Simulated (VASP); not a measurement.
OSZICAR of a VASP run on Cs (bcc):

**OSZICAR**
```
       N       E                     dE             d eps       ncg     rms          rms(c)
DAV:   1     0.530493551722E+02    0.53049E+02   -0.28362E+03  1520   0.733E+02
DAV:   2     0.380286664234E+01   -0.49246E+02   -0.48677E+02  2016   0.120E+02
DAV:   3    -0.783640526241E+00   -0.45865E+01   -0.45844E+01  1544   0.455E+01
DAV:   4    -0.843128404088E+00   -0.59488E-01   -0.59484E-01  2728   0.634E+00
DAV:   5    -0.843191905013E+00   -0.63501E-04   -0.63501E-04  2024   0.133E-01    0.128E-01
DAV:   6    -0.843695526397E+00   -0.50362E-03   -0.14169E-03  2576   0.220E-01    0.882E-02
DAV:   7    -0.844637432949E+00   -0.94191E-03   -0.35908E-03  1928   0.364E-01    0.362E-02
DAV:   8    -0.844735486451E+00   -0.98054E-04   -0.13412E-04  2192   0.910E-02    0.415E-03
DAV:   9    -0.844737046947E+00   -0.15605E-05   -0.31043E-06  2648   0.108E-02    0.274E-03
DAV:  10    -0.844736374945E+00    0.67200E-06   -0.82109E-07  2176   0.527E-03    0.468E-04
DAV:  11    -0.844736504979E+00   -0.13003E-06   -0.23338E-08  1800   0.107E-03    0.170E-04
DAV:  12    -0.844736569258E+00   -0.64279E-07   -0.77213E-09  1440   0.483E-04
   1 F= -.84473657E+00 E0= -.84377690E+00  d E =-.287902E-02
```

Which electronic solver shows in the log?

It is blocked Davidson (ALGO = Normal, or the opening steps of other solvers). The INCAR had ALGO = Normal.

Can the final energy be trusted as converged?

The calculation finished and met its thresholds. It stopped with EDIFF = 1E-7, NELM = 100 (PBE GGA, plane waves, VASP's PBE PAW potentials (set 64)).

The compound is Cs in the bcc structure. This cell was strained or had an atom moved on purpose.
